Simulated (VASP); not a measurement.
```
CELL_PARAMETERS angstrom
      0.00000     2.01736     2.01736
      2.01736     0.00000     2.01736
      2.01736     2.01736     0.00000
ATOMIC_POSITIONS crystal
  V  0.00000 0.00000 0.00000
  N  0.50000 0.50000 0.50000
```

The numbers are results of PBEsol GGA, VASP's PBE PAW potentials (set 64) (plane waves; VASP), not measurements. Run with 520 eV cut-off, 15×15×15 Γ-centred mesh, first-order Methfessel-Paxton smearing of 0.10 eV, potentials V_sv N.

Problem. Give the stress tensor in GPa (positive for a compressed cell).

Solution. 
```
11.14   0.00   0.00
 0.00  11.14   0.00
 0.00   0.00  11.14
```
The pressure is its mean diagonal, 11.14 GPa.

The compound is VN in the rock salt structure, which distorts at low temperature. This cell is one point of a volume scan, at 0.97 of the reference volume. The run is not spin-polarised, so no magnetic state was tried. VASP warned that the highest band is occupied, so more bands are needed.
